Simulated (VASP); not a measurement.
# LuBr3 (Im-3m) in VASP: a series of runs

One crystal, LuBr3, is run at these levels: PBE; tasks: single point, relaxation of cell and atoms.

Program: VASP 6.6.1. These are calculated values, not measurements. Logs are shortened: lines on timing, memory, paths and dates and some standing lists are left out, and cuts for length are marked.

**1. The cell of the first run**

It takes space group Im-3m (No. 229, cubic). The conventional cell has a = 6.257 Å, b = 6.257 Å, c = 6.257 Å, α = 90.00°, β = 90.00°, γ = 90.00°. Around Lu (site symmetry m-3m) lie 6 Br at 3.13 Å. Around Br (site symmetry 4/mmm) lie 2 Lu at 3.13 Å and 4 Br at 3.13 Å.

The cell was built by a generator and needn't be a form met in nature.

**2. Single point, PBE (species swapped into the Sb3Au type (Im-3m, No. 229))**

INCAR

```
ALGO = Normal
EDIFF = 1E-7
ENCUT = 520
GGA = PE
ISIF = 2
ISMEAR = 0
LASPH = True
LCHARG = False
LREAL = False
LWAVE = False
NBANDS = 31
NELM = 100
PREC = Accurate
SIGMA = 0.1
```

KPOINTS

```
k-points
0
Gamma
  10 10 10
```

POSCAR

```
LuBr3
1.0
   -3.1283485859      3.1283485859      3.1283485859
    3.1283485859     -3.1283485859      3.1283485859
    3.1283485859      3.1283485859     -3.1283485859
Lu Br
1 3
Direct
    0.0000000000      0.0000000000      0.0000000000
    0.0000000000      0.5000000000      0.5000000000
    0.5000000000      0.0000000000      0.5000000000
    0.5000000000      0.5000000000      0.0000000000
```

Potentials or basis: VASP PAW PBE potentials, release 64 (Lu, Br).

Run with:

```sh
cat potpaw_PBE.64/Lu/POTCAR potpaw_PBE.64/Br/POTCAR > POTCAR
mpirun -np 1 vasp_std > vasp.out
```

OUTCAR:

```text
EDIFF = 1E-7
   ENCUT = 520
   GGA = PE
   ISIF = 2
   ISMEAR = 0
   LASPH = True
   LREAL = False
   NELM = 100
   PREC = Accurate

 ion  position               nearest neighbor table
   1  0.000  0.000  0.000-   2 3.13   3 3.13   4 3.13   2 3.13   3 3.13   4 3.13
   2  0.000  0.500  0.500-   1 3.13   1 3.13
   3  0.500  0.000  0.500-   1 3.13   1 3.13
   4  0.500  0.500  0.000-   1 3.13   1 3.13

  LATTYP: Found a body centered cubic cell.
 ALAT       =     6.2566971718

  Lattice vectors:

 A1 = (  -3.1283485859,   3.1283485859,   3.1283485859)
 A2 = (   3.1283485859,  -3.1283485859,   3.1283485859)
 A3 = (   3.1283485859,   3.1283485859,  -3.1283485859)

Analysis of symmetry for initial positions (statically):
=====================================================================
 Subroutine PRICEL returns:
 Original cell was already a primitive cell.

 Routine SETGRP: Setting up the symmetry group for a
 body centered cubic supercell.

 Subroutine GETGRP returns: Found 48 space group operations
[... 9 lines left out ...]

 Routine SETGRP: Setting up the symmetry group for a
 body centered cubic supercell.

 Subroutine GETGRP returns: Found 48 space group operations
[... 11 lines left out ...]
                                     Primitive cell

  volume of cell :     122.4631

  direct lattice vectors                    reciprocal lattice vectors
    -3.128348586  3.128348586  3.128348586     0.000000000  0.159828736  0.159828736
     3.128348586 -3.128348586  3.128348586     0.159828736  0.000000000  0.159828736
     3.128348586  3.128348586 -3.128348586     0.159828736  0.159828736  0.000000000

  length of vectors
     5.418458695  5.418458695  5.418458695     0.226031966  0.226031966  0.226031966

  position of ions in fractional coordinates (direct lattice)
     0.000000000  0.000000000  0.000000000
     0.000000000  0.500000000  0.500000000
     0.500000000  0.000000000  0.500000000
     0.500000000  0.500000000  0.000000000

  ion indices of the primitive-cell ions
   primitive index   ion index
                 1           1
                 2           2
                 3           3
                 4           4

----------------------------------------------------------------------------------------

 KPOINTS: k-points

Automatic generation of k-mesh.
 Grid dimensions read from file:
 generate k-points for:   10   10   10

 Generating k-lattice:

  Cartesian coordinates                     Fractional coordinates (reciprocal lattice)
     0.000000000  0.015982874  0.015982874     0.100000000  0.000000000  0.000000000
     0.015982874  0.000000000  0.015982874     0.000000000  0.100000000  0.000000000
     0.015982874  0.015982874  0.000000000     0.000000000  0.000000000  0.100000000

  Length of vectors
     0.022603197  0.022603197  0.022603197

  Shift w.r.t. Gamma in fractional coordinates (k-lattice)
     0.000000000  0.000000000  0.000000000

 Subroutine IBZKPT returns following result:
 ===========================================

 Found     47 irreducible k-points:

 Following reciprocal coordinates:
            Coordinates               Weight
  0.000000  0.000000  0.000000      1.000000
  0.100000  0.000000  0.000000     12.000000
  0.200000  0.000000  0.000000     12.000000
  0.300000  0.000000  0.000000     12.000000
  0.400000  0.000000  0.000000     12.000000
  0.500000  0.000000  0.000000      6.000000
[... 16 lines left out ...]
  0.300000  0.300000  0.100000      8.000000
 -0.300000  0.300000  0.100000     24.000000
 [... further k-points ...]
   k-points           NKPTS =     47   k-points in BZ     NKDIM =     47   number of bands    NBANDS=     31
   number of dos      NEDOS =    301   number of ions     NIONS =      4
   total plane-waves  NPLWV =  64000
   dimension x,y,z NGX =    40 NGY =   40 NGZ =   40
   dimension x,y,z NGXF=    80 NGYF=   80 NGZF=   80
   ions per type =               1   3
   NGX,Y,Z   is equivalent  to a cutoff of  12.27, 12.27, 12.27 a.u.
   NGXF,Y,Z  is equivalent  to a cutoff of  24.55, 24.55, 24.55 a.u.
 SYSTEM =  unknown system
   PREC   = accura    normal or accurate (medium, high low for compatibility)
   ISTART =      0    job   : 0-new  1-cont  2-samecut
   ICHARG =      2    charge: 1-file 2-atom 10-const
   ISPIN  =      1    spin polarized calculation?
   LNONCOLLINEAR =      F non collinear calculations
   LSORBIT =      F    spin-orbit coupling
   LASPH  =      T    aspherical Exc in radial PAW
   ENCUT  =  520.0 eV  38.22 Ry    6.18 a.u.  10.07 10.07 10.07*2*pi/ulx,y,z
   NELM   =    100;   NELMIN=  2; NELMDL= -5     # of ELM steps
   EDIFF  = 0.1E-06   stopping-criterion for ELM
   LREAL  =      F    real-space projection
   EDIFFG = 0.1E-05   stopping-criterion for IOM
   NSW    =      0    number of steps for IOM
   IBRION =     -1    ionic relax: 0-MD 1-quasi-New 2-CG
   NFREE  =      0    steps in history (QN), initial steepest desc. (CG)
   ISIF   =      2    stress and relaxation
   ISYM   =      2    0-nonsym 1-usesym 2-fastsym
   POTIM  = 0.5000    time-step for ionic-motion
   TEBEG  =    0.0;   TEEND  =   0.0 temperature during run
   PSTRESS=    0.0 pullay stress
   NELECT =      46.0000    total number of electrons
   NUPDOWN=      -1.0000    fix difference up-down
   EMIN   =  10.00;   EMAX   =-10.00  energy-range for DOS
   EFERMI =   0.00;   METHOD = LEGACY
   ISMEAR =     0;   SIGMA  =   0.10  broadening in eV -4-tet -1-fermi 0-gaus
   EFERMI_NEDOS =   21; number of points for ismear=-14 and -15
   IALGO  =     38    algorithm
   IMIX   =      4    mixing-type and parameters
     AMIX     =   0.40;   BMIX     =  1.00
     AMIX_MAG =   1.60;   BMIX_MAG =  1.00
  volume/ion in A,a.u.               =      30.62       206.61
  Fermi-wavevector in a.u.,A,eV,Ry     =   1.181206  2.232156 18.983496  1.395248
  Thomas-Fermi vector in A             =   2.317484
   LORBIT       =      0    0 simple, 1 ext, 2 COOP (PROOUT), +10 PAW based schemes
   GGA     = PE    functional components
   LHFCALC =     F    Hartree Fock is set to
   AEXX    =    0.0000 exact exchange contribution
   IVDW    =     0    specifies the selected vdW correction
   LEPSILON=     F    determine dielectric tensor
   LRPA    =     F    only Hartree local field effects (RPA)
 non-spin polarized calculation
 Gauss-broadening in eV      SIGMA  =   0.10
  energy-cutoff  :      520.00
  volume of cell :      122.46
 maximum number of plane-waves:      3332
   NGX = 21   NGY = 21   NGZ = 21

 number of electron      45.9999998 magnetization

 Free energy of the ion-electron system (eV)
  ---------------------------------------------------
  ext. energy  EPLUGINS =         0.00000000
  ---------------------------------------------------
  free energy    TOTEN  =       -12.05096348 eV

  energy without entropy =      -12.04667937  energy(sigma->0) =      -12.04882142

 E-fermi :   2.4790     XC(G=0):  -8.8499

 val. band max:        2.4666110677   @ k =   0.5000   0.5000   0.5000
 cond. band min:       2.5422253474   @ k =   0.5000   0.5000   0.5000
 fundamental gap:      0.0756142797
 Fermi energy:         2.4790474337

 k-point     1 :       0.0000    0.0000    0.0000
  band No.  band energies     occupation
      1     -56.6971      2.00000
      2     -27.2370      2.00000
      3     -27.2370      2.00000
      4     -27.2370      2.00000
      5     -13.2219      2.00000
      6     -11.8716      2.00000
[... 23 lines left out ...]
     30       9.1986      0.00000
     31       9.1986      0.00000

 k-point     2 :       0.1000    0.0000    0.0000
  band No.  band energies     occupation
      1     -56.6971      2.00000
      2     -27.2371      2.00000
      3     -27.2370      2.00000
      4     -27.2370      2.00000
      5     -13.1915      2.00000
      6     -11.9038      2.00000
[... 23 lines left out ...]
     30       8.9942      0.00000
     31       9.0145      0.00000

 k-point     3 :       0.2000    0.0000    0.0000
  band No.  band energies     occupation
      1     -56.6971      2.00000
      2     -27.2376      2.00000
      3     -27.2372      2.00000
      4     -27.2371      2.00000
      5     -13.1040      2.00000
      6     -11.9959      2.00000
[... 23 lines left out ...]
     30       8.5191      0.00000
     31       8.5767      0.00000

 k-point     4 :       0.3000    0.0000    0.0000
  band No.  band energies     occupation
      1     -56.6971      2.00000
      2     -27.2381      2.00000
      3     -27.2373      2.00000
      4     -27.2372      2.00000
      5     -12.9707      2.00000
      6     -12.1346      2.00000
[... 23 lines left out ...]
     30       7.9710      0.00000
     31       8.0335      0.00000

 k-point     5 :       0.4000    0.0000    0.0000
  band No.  band energies     occupation
      1     -56.6971      2.00000
      2     -27.2385      2.00000
      3     -27.2374      2.00000
      4     -27.2373      2.00000
      5     -12.8162      2.00000
      6     -12.2930      2.00000
[... 23 lines left out ...]
     30       7.3485      0.00000
     31       7.5142      0.00000
[... 542 lines left out ...]
     30       6.7648      0.00000
     31       7.3747      0.00000

 k-point    22 :      -0.2000    0.2000    0.1000
  band No.  band energies     occupation
      1     -56.6971      2.00000
      2     -27.2377      2.00000
      3     -27.2372      2.00000
      4     -27.2372      2.00000
      5     -13.0796      2.00000
      6     -12.0645      2.00000
[... 23 lines left out ...]
     30       8.4770      0.00000
     31       8.4915      0.00000

 k-point    23 :       0.3000    0.3000    0.1000
  band No.  band energies     occupation
      1     -56.6971      2.00000
      2     -27.2382      2.00000
      3     -27.2382      2.00000
      4     -27.2377      2.00000
      5     -12.4642      2.00000
      6     -12.4642      2.00000
[... 23 lines left out ...]
     30       7.0242      0.00000
     31       7.0242      0.00000

 k-point    24 :      -0.3000    0.3000    0.1000
  band No.  band energies     occupation
      1     -56.6971      2.00000
      2     -27.2381      2.00000
      3     -27.2373      2.00000
      4     -27.2373      2.00000
      5     -12.9537      2.00000
      6     -12.1962      2.00000
[... 23 lines left out ...]
     30       7.8806      0.00000
     31       8.0043      0.00000

 [... further k-points ...]
[... 5 lines left out ...]
  --------------------------------------------------------------------------------------
  -------------------------------------------------------------------------------------
  Total        0.0158942      0.0158942      0.0158942     -0.0000000      0.0000000     -0.0000000
  in kB        0.2079431      0.2079431      0.2079431     -0.0000000      0.0000000     -0.0000000
  external PRESSURE =       0.2079431 kB  Pullay stress =       0.0000000 kB

 VOLUME and BASIS-vectors are now :
 -----------------------------------------------------------------------------
  energy-cutoff  :      520.00
  volume of cell :      122.46
      direct lattice vectors                 reciprocal lattice vectors
    -3.128348586  3.128348586  3.128348586     0.000000000  0.159828736  0.159828736
     3.128348586 -3.128348586  3.128348586     0.159828736  0.000000000  0.159828736
     3.128348586  3.128348586 -3.128348586     0.159828736  0.159828736  0.000000000

 POSITION                                       TOTAL-FORCE (eV/Angst)
 -----------------------------------------------------------------------------------
      0.00000      0.00000      0.00000         0.000000     -0.000000     -0.000000
      3.12835      0.00000      0.00000        -0.000000     -0.000000     -0.000000
      0.00000      3.12835      0.00000         0.000000     -0.000000      0.000000
      0.00000      0.00000      3.12835        -0.000000      0.000000      0.000000
 -----------------------------------------------------------------------------------
    total drift:                               -0.000000     -0.000000      0.000000

  FREE ENERGIE OF THE ION-ELECTRON SYSTEM (eV)
  ---------------------------------------------------
  free  energy   TOTEN  =       -12.0509634751 eV

  energy  without entropy=      -12.0466793740  energy(sigma->0) =      -12.04882142
```

Wall time 3.3 min (1 thread of Intel Xeon Platinum 8259CL at 2.50GHz (Skylake/Cascade Lake), shared host); peak memory 0.36 GiB.

Results:

- Free energy: -12.0510 eV
- Pressure: 0.0 GPa
- Band gap on the k mesh: none (metal or under the smearing width)

The run has no spin-orbit coupling, so splittings on Lu are missing.

**3. Relaxation of cell and atoms, PBE (species swapped into the Sb3Au type (Im-3m, No. 229))**

INCAR

```
PREC     = Accurate       # precision mode
ENCUT    = 600            # plane-wave cutoff, eV
EDIFF    = 1E-6           # SCF threshold, eV
ISMEAR   = 0              # smearing method
SIGMA    = 0.1            # smearing width, eV
LREAL    = False          # projectors in reciprocal space
LASPH    = True           # aspherical terms in the spheres
NELM     = 100            # most SCF steps
ALGO     = Normal         # electronic algorithm
ISIF     = 3              # what is computed and relaxed
LWAVE    = False          # write WAVECAR
LCHARG   = False          # write CHGCAR
GGA      = PE             # functional
IBRION   = 2              # ionic algorithm
NSW      = 100            # ionic steps
EDIFFG   = -0.01          # ionic threshold
```

KPOINTS

```
Automatic mesh
0
Gamma
  10 10 10
```

POSCAR

```
LuBr3
1.0
   -3.1805424900      3.1805424900      3.1805424900
    3.1805424900     -3.1805424900      3.1805424900
    3.1805424900      3.1805424900     -3.1805424900
Lu Br
1 3
Direct
    0.0000000000      0.0000000000      0.0000000000
    0.0000000000      0.5000000000      0.5000000000
    0.5000000000      0.0000000000      0.5000000000
    0.5000000000      0.5000000000      0.0000000000
```

Potentials or basis: VASP PAW PBE potentials, release 64 (Lu, Br).

Run with:

```sh
cat potpaw_PBE.64/Lu/POTCAR potpaw_PBE.64/Br/POTCAR > POTCAR
mpirun -np 1 vasp_std > vasp.out
```

It took 9.1 min on 1 thread of Intel Xeon Platinum 8259CL at 2.50GHz (Skylake/Cascade Lake), shared host; peak memory 0.47 GiB.

It converged, with:

| Property | Result |
| --- | --- |
| Free energy | -12.0511 eV |
| Relaxed volume | 30.58 Å³/atom |
| Relaxed cell | a = 5.416 Å, b = 5.416 Å, c = 5.416 Å, α = 109.47°, β = 109.47°, γ = 109.47° |
| Space group after relaxing (to 0.05 Å) | Im-3m (No. 229) |
| Energy gained by relaxing | 8.8 meV/atom |
| Ionic steps | 2 |
| Pressure after relaxing | 0.0 GPa |
| Band gap on the k mesh | none (metal or under the smearing width) |

The path:
| step | energy change (eV) | largest force (eV/Å) | pressure (GPa) | volume (Å³) |
| --- | --- | --- | --- | --- |
| 1 | 0.0000 | 0.0000 | -1.73 | 128.70 |
| 2 | -0.0350 | 0.0000 | 0.01 | 122.32 |

Final structure:
```xyz
4
Lattice="-3.1271 3.1271 3.1271 3.1271 -3.1271 3.1271 3.1271 3.1271 -3.1271" Properties=species:S:1:pos:R:3 pbc="T T T"
Lu    0.0000    0.0000    0.0000
Br    3.1271    0.0000    0.0000
Br    3.1271    0.0000    3.1271
Br    3.1271    3.1271    0.0000
```

Levels at points of the mesh, in eV from the Fermi level:
| k point | band 21 | band 22 | band 23 | band 24 | band 25 | band 26 |
| --- | --- | --- | --- | --- | --- | --- |
| (0.00, 0.00, 0.00) | -0.49 | -0.10 | -0.10 | -0.10 | 0.36 | 0.36 |
| (0.50, 0.00, 0.00) | -2.61 | -2.36 | -0.22 | 0.93 | 1.29 | 1.51 |
| (0.50, 0.50, 0.50) | -0.01 | -0.01 | -0.01 | 0.06 | 1.11 | 1.11 |

The run has no spin-orbit coupling, so splittings on Lu are missing.

(Part 1 of 2 ends here.)
